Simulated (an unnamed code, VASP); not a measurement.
# Si26PtC27 (Pt_Si): VASP beside the unnamed code

Wanted: the spread between two codes on one cell, functional and k mesh. The cell is taken from a series of runs on this material, whose earlier steps may have relaxed, scaled, displaced or heated it; both programs get it as it stands.

Main program and level: unnamed code; plane waves, with VASP 6.6.1 beside it; r2SCAN.

## 1. Set-up

The cell holds 54 atoms: 26 Si, 27 C and 1 Pt. Cell: a = 9.242 Å, b = 9.242 Å, c = 9.242 Å, α = 60.0°, β = 60.0°, γ = 60.0°. It derives from SiC (SiC (F-43m)). Nearest the centre at fractional (0.333, 0.667, 0.667): Pt54 at 0.01 Å, C41 at 2.04 Å, C35 at 2.05 Å, C43 at 2.05 Å, C44 at 2.06 Å, Si23 at 3.09 Å, Si16 at 3.09 Å, Si26 at 3.09 Å.

Structure file:

```cif
data_structure
_symmetry_space_group_name_H-M 'P 1'
_symmetry_Int_Tables_number 1
_cell_length_a 9.2417
_cell_length_b 9.2417
_cell_length_c 9.2417
_cell_angle_alpha 60.000
_cell_angle_beta 60.000
_cell_angle_gamma 60.000
_cell_volume 558.14
loop_
_atom_site_label
_atom_site_type_symbol
_atom_site_fract_x
_atom_site_fract_y
_atom_site_fract_z
_atom_site_occupancy
Si1 Si 0.99931 0.00021 0.99991 1
Si2 Si 0.99925 0.00010 0.33333 1
Si3 Si 0.99837 0.00263 0.66598 1
Si4 Si 0.99897 0.33354 0.00001 1
Si5 Si 0.99891 0.33348 0.33366 1
Si6 Si 0.99885 0.33342 0.66672 1
Si7 Si 0.99818 0.66590 0.00300 1
Si8 Si 0.99929 0.66719 0.33304 1
Si9 Si 0.99819 0.66568 0.66571 1
Si10 Si 0.33258 0.00021 0.99984 1
Si11 Si 0.33226 0.00300 0.33203 1
Si12 Si 0.33267 0.00269 0.66603 1
Si13 Si 0.33133 0.33275 0.00300 1
Si14 Si 0.33262 0.33386 0.33304 1
Si15 Si 0.33111 0.33275 0.66571 1
Si16 Si 0.33248 0.66704 0.00153 1
Si17 Si 0.33190 0.66646 0.33224 1
Si18 Si 0.66584 0.00040 0.00030 1
Si19 Si 0.66593 0.00050 0.33319 1
Si20 Si 0.66563 0.00020 0.66651 1
Si21 Si 0.66565 0.33388 0.99991 1
Si22 Si 0.66554 0.33381 0.33333 1
Si23 Si 0.66807 0.33293 0.66598 1
Si24 Si 0.66564 0.66714 0.99984 1
Si25 Si 0.66843 0.66682 0.33203 1
Si26 Si 0.66812 0.66724 0.66603 1
C27 C 0.08264 0.08360 0.08332 1
C28 C 0.08254 0.08371 0.41663 1
C29 C 0.08272 0.08366 0.74989 1
C30 C 0.08199 0.41656 0.08411 1
C31 C 0.08243 0.41700 0.41662 1
C32 C 0.08185 0.41641 0.75019 1
C33 C 0.08266 0.75034 0.08340 1
C34 C 0.08240 0.75035 0.41634 1
C35 C 0.06218 0.75511 0.75716 1
C36 C 0.41619 0.08361 0.08303 1
C37 C 0.41601 0.08428 0.41636 1
C38 C 0.41588 0.08410 0.74992 1
C39 C 0.41577 0.41723 0.08340 1
C40 C 0.41578 0.41697 0.41634 1
C41 C 0.42055 0.39675 0.75716 1
C42 C 0.41586 0.75043 0.08343 1
C43 C 0.42267 0.75723 0.39550 1
C44 C 0.42380 0.75837 0.75702 1
C45 C 0.74928 0.08385 0.08315 1
C46 C 0.74923 0.08380 0.41668 1
C47 C 0.74879 0.08336 0.75041 1
C48 C 0.74903 0.41720 0.08332 1
C49 C 0.74915 0.41711 0.41663 1
C50 C 0.74909 0.41729 0.74989 1
C51 C 0.74904 0.75076 0.08303 1
C52 C 0.74972 0.75058 0.41636 1
C53 C 0.74953 0.75044 0.74992 1
Pt54 Pt 0.33241 0.66698 0.66689 1
```

## 2. The unnamed code: single point, r2SCAN

The unnamed code runs on its PAW soft_1 files.

With cell and atoms fixed, the geometry can't cause a difference; cores, projectors, grids and the points listed under the comparison can.

Input file input.yaml:

```yaml
crystal:
  checkpoint: "../q0_M2.relax.run"
  host: checkpoint
basis:
  ecutwfc: 500
  xc_grid: 2
hamiltonian:
  xc: r2scan
  pseudopotentials: { kind: paw, paw: { folder: soft_1 } }
kpoints:
  mp_grid: { grid: [2, 2, 2], shift: [0.5, 0.5, 0.5] }
magnetization:
  spin_polarized: true
  initial_magnetization: 2
  spin_locking: { lock_magnetization: hard }
scf:
  occupations: { method: fixed }
  max_iter: 100
output:
  forces: true
  eigenvalues: true
  charged_corrections:
    epsilon: 7.06
    static_epsilon: 10.43
    defect_position: [0.333333, 0.666667, 0.666667]
  eigenstates: { localisation: true }
  populations: true
  efg: {}
  band_densities: [{ bands: [v1, v1] }, { bands: [c1, c1] }]
  write_density: true
  write_potential: true
  volumetric_format: npy
checkpoint:
  read: "../q0_M2.relax.run"
  write: "../q0_M2.point.run"
  compress: false
  write_wavefunctions: false
  write_every: 100000
```

The run is started by

```console
dft run input.yaml --threads 4 --pin off --max-ram 7536MiB --backend cpu --events-out ev --progress --plain --runs-dir out
```

Numbers of over 12 decimals in the logs are rounded to 6 here.

Output:

```text
Warning: This run holds its total moment fixed (magnetization.spin_locking.lock_magnetization: hard) and mixes its density by anderson or broyden (scf.mixing.algorithm, typed or taken by auto). Slabs with a fixed moment have converged under broyden above another state at the same moment, at the default mixing steps and at smaller ones, and under scf.lower_state_search: standard, light or off a state that such a mixer [...]
crystal.checkpoint: the structure is that of <dir>, a `relax` run, at its step 10: its result, under r2scan at a charge of 0 e; 54 atoms read, 0 with a starting moment; crystal.structure_sha256 for this input is
Pt: output.efg is read without spin–orbit coupling, which moves field gradients at and beside such atoms by some per cent and up to a factor of two; PAW files take it under magnetization.noncollinear and magnetization.spin_orbit
Engine: dft, aarch64-unknown-linux-gnu
Pseudopotentials: kind: paw
Pseudopotential: Si, paw, valence charge 4, recommended cutoff 500 eV (meta_gga), soft_1/Si.paw
Pseudopotential: C, paw, valence charge 4, recommended cutoff 500 eV (meta_gga), soft_1/C.paw
Pseudopotential: Pt, paw, valence charge 18, recommended cutoff 500 eV (meta_gga), soft_1/Pt.paw
Functional definition: r2SCAN
  parameter k0 = 0.174
  parameter k1 = 0.065
  parameter a1 = 4.9479
  exchange = r2scan_x(k0 = k0, k1 = k1, a1 = a1)
  correlation = r2scan_c
Crystal: 54 atoms, lattice volume = 558.142 Å³
Basis set: ecut = 500 eV, 14163 PW (Γ), exchange–correlation on 144×144×144 points (8 copies of the dense FFT grid, shifted against one another)
Bands: 170, of which v1, the nominal top of the filled ones, is band 115 counted from 1 (114 counted from 0)
Symmetry: 1 space group operations
Space group: P1 (ITA 1), of the structure as read, at distance tolerance 8.2e-5 Å
Magnetic group: BNS 1.1 (UNI 1), of the structure as read, at distance tolerance 8.2e-5 Å
k-points: 4 of 8 (time reversal used)
Non-local potential: Si, projectors of the file, l = 0: 2, l = 1: 2, l = 2: 1
Non-local potential: C, projectors of the file, l = 0: 2, l = 1: 2, l = 2: 1
Non-local potential: Pt, projectors of the file, l = 0: 3, l = 1: 2, l = 2: 2, l = 3: 1
PAW form: soft (Blöchl's): semilocal exchange-correlation on the pseudo side does not see the compensation charge
PAW frozen core: Si, regenerated for the run's functional (the file was generated under x = pbe(κ = 0.804, μ = 0.219515), c = pbe(β = 0.066725))
PAW frozen core: C, regenerated for the run's functional (the file was generated under x = pbe(κ = 0.804, μ = 0.219515), c = pbe(β = 0.066725))
PAW frozen core: Pt, regenerated for the run's functional (the file was generated under x = pbe(κ = 0.804, μ = 0.219515), c = pbe(β = 0.066725))
PAW one-centre angular grid: Si, 302 points (default); XC on 160 Gauss nodes
PAW one-centre angular grid: C, 302 points (default); XC on 219 of its mesh's 2255 points in the sphere
PAW one-centre angular grid: Pt, 590 points (default); XC on 160 Gauss nodes
Initial density: read from a saved state, or passed on in memory by an earlier SCF of this step, an earlier step, the calling program or the single point that the run made first
Stability of the state it starts from, as read at its close in the collinear treatment: not read, because the mixer in use, unlike msr1, does not test its closes by its own steps (another_mixer); its run was given moments
Starting moments: Σ|m| = 2 μB on 54 of 54 sites; this step starts from the density that it was given
Initial wavefunctions: those read from a saved state, or passed on in memory by an earlier step or the calling program
Functional: x = r2scan, c = r2scan; τ floored in thin density (d = 2e-4 eV/Å³)
SCF iter   1: F=—  HF=-35959.874198 eV  |F-HF|=—  |Δ(HF+E_count)|=         —  Δρ=9.36e-7 (↑9.36e-7 ↓9.30e-7)  dr2=1.31e-8  dr2_τ=9.99e-11  dr2_m=1.05e-10  M=2.000 μB ∫|m|=2.055 μB  β_m=1.20  ethr=1.80e-11  ⟨swp⟩=3.5  Hψ=3207  notcnv=0
preconditioner: auto → Resta (q_TF=auto, 2.354 Å⁻¹)  ε∞=4.4  [insulator: Δε(μ)=0.092 eV  Ē_g=12.710 eV  n_scr=112 (ndim 8)  ℏωp=23.4 eV  f_vac=0.000  ε∞_Penn≈4.4]
spin=Collinear: Resta preconditioning applied to the charge; magnetization (m = ρ↑ − ρ↓) channel mixes plain (no charge-response kernel on spin).
[...]
atom  54  C  V_zz =    -0.231159   η = 0.4872   by run symmetry: allowed
            electrostatic potential = -419.143387 V   contact ρ = 865.619012 e/Å³   contact ρ_s (e/Å³): all electrons +0.226597, valence +0.255970
--- Band table (eV; the first three rows and the last of 8) ---
  k-point 0 ↑: bands = [... 111 lower, 9.1664, 9.4719, 9.4761, 10.7785, 11.2696, 11.3615, 12.7216, 12.7783, ... 51 higher]
  k-point 1 ↑: bands = [... 111 lower, 9.1304, 9.2080, 9.4805, 10.4604, 10.8823, 11.2160, 12.3092, 13.3766, ... 51 higher]
  k-point 2 ↑: bands = [... 111 lower, 9.1314, 9.2082, 9.4804, 10.5319, 10.8816, 11.1539, 12.3098, 13.3752, ... 51 higher]
  k-point 3 ↓: bands = [... 111 lower, 9.1819, 9.2597, 9.5643, 10.9650, 11.5926, 11.6614, 12.3993, 13.4061, ... 51 higher]
--- Löwdin populations: 54 sites ---
  site symbol       q [e]    m [muB]
     0     Si      2.9455     0.0007
     1      C      4.9694     0.0009
     2     Si      2.9452     0.0011
     3      C      4.9732     0.0027
     4     Si      2.9689     0.0107
     5      C      4.9737     0.0057
     6     Si      2.9443     0.0011
     7      C      4.9742     0.0027
     8     Si      2.9481     0.0019
     9      C      4.9732     0.0048
    10     Si      2.9480     0.0017
    11      C      4.9749     0.0037
    12     Si      2.9617     0.0103
    13      C      4.9742     0.0066
    14     Si      2.9474     0.0015
    15      C      4.9747     0.0051
    16     Si      2.9555     0.0094
    17      C      4.8504     0.1622
    18     Si      2.9434    -0.0020
    19      C      4.9637     0.0292
    20     Si      2.9645     0.0086
    21      C      4.9745     0.0063
    22     Si      2.9603     0.0024
    23      C      4.9713     0.0610
[...]
46     Si      2.9688     0.0108
    47      C      4.9737     0.0057
    48     Si      2.9434    -0.0020
    49      C      4.9638     0.0295
    50     Si      2.9644     0.0085
    51      C      4.9745     0.0063
    52     Si      2.9603     0.0024
    53      C      4.9713     0.0610
  spilling = 0.009967 (of n_electrons = 230.000000)
--- Band densities, each state counted as filled ---
  window                                       electrons  max residual (eV)  cut levels
  bands: [v1, v1]                    1.000000 + 1.000000             2.4e-5           0
  bands: [c1, c1]                    1.000000 + 1.000000             2.1e-5           0
```

Elapsed: 50 s, on 4 threads of Arm Neoverse V2, shared host; peak memory 2.8 GiB.

## 3. VASP: single point, r2SCAN

The same cell, functional and mesh now go to VASP, with its own data sets.

Lines of VASP's logs that name or quote its potential files are left out.

Input file INCAR:

```
SYSTEM = Si26PtC27
PREC = Accurate
ENCUT = 580
EDIFF = 1E-06
NELM = 200
ISMEAR = 0
SIGMA = 0.01
LREAL = Auto
ALGO = Normal
METAGGA = R2SCAN
LASPH = .TRUE.
NBANDS = 152
ISPIN = 2
MAGMOM = 0 0 0 0 0 0 0 0 0.01 -0 0 0 0 0 0.01 0 0.01 0 0 -0 0 0 0 -0 0 0 0 0 0 0 0 0 0 0 0.08 0.02 0 0.04 0 0 0.08 0.04 0.11 0.17 0 0 0 0 0 0 0.02 0 0.04 0.36
LMAXMIX = 4
LORBIT = 11
LWAVE = .FALSE.
LCHARG = .FALSE.
ISIF = 2
ISYM = 0
NUPDOWN = 2
GGA_COMPAT = .FALSE.
LMIXTAU = .TRUE.
KPAR = 4
```

Input file POSCAR:

```
Si26PtC27
1.0
    0.0000000000      6.5348887282      6.5348887282
    6.5348887282      0.0000000000      6.5348887282
    6.5348887282      6.5348887282      0.0000000000
Si C Pt
26 27 1
Direct
    0.9993125079      0.0002132029      0.9999058306
    0.9992455938      0.0001035414      0.3333330272
    0.9983659414      0.0026348375      0.6659774865
    0.9989706750      0.3335383631      0.0000074753
    0.9989120271      0.3334797151      0.3336566901
    0.9988535405      0.3334212285      0.6667165925
    0.9981786784      0.6658962951      0.0030044252
    0.9992942262      0.6671898008      0.3330355888
    0.9981851584      0.6656798773      0.6657146196
    0.3325769654      0.0002120917      0.9998400756
    0.3322554488      0.0029980706      0.3320274736
    0.3326738592      0.0026898552      0.6660328978
    0.3313286071      0.3327463664      0.0030044252
    0.3326221128      0.3338619142      0.3330355888
    0.3311121893      0.3327528464      0.6657146196
    0.3324771985      0.6670448865      0.0015287366
    0.3318968061      0.6664644941      0.3322394858
    0.6658366130      0.0004043011      0.0002973934
    0.6659282540      0.0004959420      0.3331934447
    0.6656339921      0.0002016801      0.6665096383
    0.6656455148      0.3338801959      0.9999058306
    0.6655358534      0.3338132818      0.3333330272
    0.6680671495      0.3329336294      0.6659774865
    0.6656444037      0.6671446534      0.9998400756
    0.6684303826      0.6668231368      0.3320274736
    0.6681221671      0.6672415472      0.6660328978
    0.0826357743      0.0836026471      0.0833245522
    0.0825391403      0.0837148864      0.4166290697
    0.0827248164      0.0836575694      0.7498867676
    0.0819907258      0.4165584138      0.0841062941
    0.0824322831      0.4169999712      0.4166202629
    0.0818471709      0.4164148590      0.7501853124
    0.0826621912      0.7503426536      0.0833987201
    0.0823977939      0.7503470720      0.4163405538
    0.0621825791      0.7551140563      0.7571565452
    0.4161888821      0.0836085330      0.0830275417
    0.4160138452      0.0842829868      0.4163648256
    0.4158754530      0.0841023626      0.7499247445
    0.4157749656      0.4172298792      0.0833987201
    0.4157793840      0.4169654819      0.4163405538
    0.4205463683      0.3967502671      0.7571565452
    0.4158645105      0.7504321985      0.0834331618
    0.4226658945      0.7572335825      0.3955004665
    0.4238040414      0.7583717294      0.7570179735
    0.7492847487      0.0838524367      0.0831492916
    0.7492327649      0.0838004529      0.4166830909
    0.7487878512      0.0833555392      0.7504090515
    0.7490349592      0.4172034623      0.0833245522
    0.7491471984      0.4171068283      0.4166290697
    0.7490898814      0.4172925044      0.7498867676
    0.7490408450      0.7507565701      0.0830275417
    0.7497152988      0.7505815332      0.4163648256
    0.7495346746      0.7504431410      0.7499247445
    0.3324112840      0.6669789720      0.6668868167
```

Input file KPOINTS:

```
Points of the shifted mesh
8
Reciprocal
 0.2500000000  0.2500000000  0.2500000000 1
 0.2500000000  0.2500000000  0.7500000000 1
 0.2500000000  0.7500000000  0.2500000000 1
 0.2500000000  0.7500000000  0.7500000000 1
 0.7500000000  0.2500000000  0.2500000000 1
 0.7500000000  0.2500000000  0.7500000000 1
 0.7500000000  0.7500000000  0.2500000000 1
 0.7500000000  0.7500000000  0.7500000000 1
```

PAW data sets: Si, C and Pt (PBE family, release 64).

The run is started by

```console
mpirun -np 8 vasp_std
```

Output:

```text
[banner, memory and clock lines left out]
running    8 mpi-ranks, on    1 nodes
[...]
|                                                                             |
|           W    W    AA    RRRRR   N    N  II  N    N   GGGG   !!!           |
|           W    W   A  A   R    R  NN   N  II  NN   N  G    G  !!!           |
|           W    W  A    A  R    R  N N  N  II  N N  N  G       !!!           |
|           W WW W  AAAAAA  RRRRR   N  N N  II  N  N N  G  GGG   !            |
|           WW  WW  A    A  R   R   N   NN  II  N   NN  G    G                |
|           W    W  A    A  R    R  N    N  II  N    N   GGGG   !!!           |
|                                                                             |
|     For optimal performance we recommend to set                             |
|       NCORE = 2 up to number-of-cores-per-socket                            |
|     NCORE specifies how many cores store one orbital (NPAR=cpu/NCORE).      |
|     This setting can greatly improve the performance of VASP for DFT.       |
[...]
|                                                                             |
|     You enforced a specific xc type in the INCAR file but a different       |
|     [... a line on the potential file left out ...]
|     I HOPE YOU KNOW WHAT YOU ARE DOING!                                     |
|                                                                             |

 LDA part: xc-table for (None), standard interpolation
 POSCAR, INCAR and KPOINTS ok, starting setup
[...]
entering main loop
       N       E                     dE             d eps       ncg     rms          rms(c)
DAV:   1     0.605794439178E+03    0.60579E+03   -0.11203E+05  4864   0.149E+03
DAV:   2    -0.561243633890E+03   -0.11670E+04   -0.10992E+04  5912   0.256E+02
DAV:   3    -0.644125485308E+03   -0.82882E+02   -0.81785E+02  5944   0.632E+01
DAV:   4    -0.645981473869E+03   -0.18560E+01   -0.18479E+01  5944   0.102E+01
[...]
DAV:  18    -0.559391215107E+03   -0.88649E-06   -0.63088E-05  5904   0.202E-02    0.218E-02
DAV:  19    -0.559391216168E+03   -0.10604E-05   -0.14965E-05  5600   0.106E-02    0.158E-02
DAV:  20    -0.559391215762E+03    0.40560E-06   -0.34015E-06  5008   0.574E-03
   1 F= -.55939122E+03 E0= -.55939051E+03  d E =-.140947E-02  mag=     2.0000
```

Hardware: 8 MPI ranks of Intel Xeon 6975P-C (Granite Rapids), shared host.

OUTCAR, selected parts (step 3):

```text
  FREE ENERGIE OF THE ION-ELECTRON SYSTEM (eV)
  ---------------------------------------------------
  free  energy   TOTEN  =      -559.3912157621 eV

  energy  without entropy=     -559.3898062900  energy(sigma->0) =     -559.39051103

 magnetization (x)
# of ion       s       p       d       tot
------------------------------------------
    1       -0.000   0.000   0.000   0.000
    2        0.000   0.000   0.000   0.000
    3        0.002   0.002   0.000   0.003
    4        0.000   0.000   0.000   0.000
    5       -0.000  -0.000   0.000  -0.000
    6       -0.000  -0.000   0.000  -0.000
    7        0.001   0.002   0.000   0.003
    8       -0.000  -0.000   0.000  -0.000
    9        0.001   0.002   0.000   0.004
   10       -0.000  -0.001   0.000  -0.001
   11        0.001   0.001   0.000   0.002
   12       -0.001  -0.000   0.000  -0.001
   13        0.001   0.002   0.000   0.003
[...]
--------------------------------------------------
tot          0.086   0.720   0.416   1.222
```

The run ends at a pressure of 2.50 GPa, with forces up to 0.17 eV/Å.

## 4. Differences

Known differences besides the potentials themselves: VASP starts from the moments at which the unnamed code ended; VASP keeps PBE cores, the unnamed code makes them for the functional; fixed occupations in the unnamed code, narrow Gaussian smearing in VASP; the data sets hold 230 valence electrons in the unnamed code (on its PAW soft_1 files) and 222 in VASP; the cutoff is 500 eV in the unnamed code and 580 eV in VASP (PREC = Accurate, projectors in real space); site moments are counted in spheres of each program's own size. Total energies have different zeros and are not compared.

The two programs side by side:

```
                             quantity  unnamed  VASP  difference
total moment, fixed by the input (μB)    2.00  2.00        0.00
                  moment on Pt54 (μB)    0.36  0.63       -0.27
                   moment on C44 (μB)    0.17  0.16       +0.01
                   moment on C43 (μB)    0.11  0.09       +0.02
                   moment on C35 (μB)    0.08  0.08       +0.01
                   moment on C41 (μB)    0.08  0.08       +0.01
```

Forces on 7 of the 54 atoms, those with the largest forces and the largest differences (eV/Å; atoms numbered as in POSCAR):

```
atom       unnamed x, y, z           VASP x, y, z
 Si3   0.000, 0.000, 0.000  -0.021, 0.036, -0.044
Si11   0.000, 0.001, 0.000  0.033, -0.019, -0.009
Si23   0.000, 0.000, 0.000  0.034, -0.025, -0.041
Si25  0.000, 0.000, -0.001  -0.022, 0.032, -0.006
 C35   0.000, 0.000, 0.000   0.073, -0.134, 0.065
 C41  0.000, 0.000, -0.001   -0.135, 0.068, 0.068
 C44  0.000, 0.000, -0.001    0.030, 0.031, 0.011
```

The forces differ by 22 meV/Å r.m.s., where the r.m.s. force is 0.000 eV/Å in the unnamed code and 0.022 eV/Å in VASP: the atoms lie near their places of rest in the unnamed code, so a percentage would say little (all taken over all components).

## 5. Summary of results

| Quantity | Value |
| --- | --- |
| r.m.s. force difference (single point, r2SCAN) | 22 meV/Å |

The r.m.s. force difference is 22 meV/Å (single point, r2SCAN), beyond the 12 meV/Å picked in this series as the mark of a large difference. The data sets hold unlike numbers of valence electrons (230 in the unnamed code and 222 in VASP), so part of the differences may come from the potentials. What causes the difference of the single point, r2SCAN pair stays open here. Such differences can come from data sets, numerical settings and the points named under the comparisons, not from the functional's error against experiment.

[Lines on the potential files, build, host, timing and source positions are cut from VASP's logs without a mark.]

[Logs are printed without paths, hosts, clocks, repeated set-up lines and the standing remarks that a program may print on its own settings, such as how far it seeks lower states.]

[Hosts, paths, dates, database ids (printed as entryN), source tags and the programs' standing remarks are cut or masked in the printed files.]

[VASP runs that did not converge can be left out without a line of their own.]
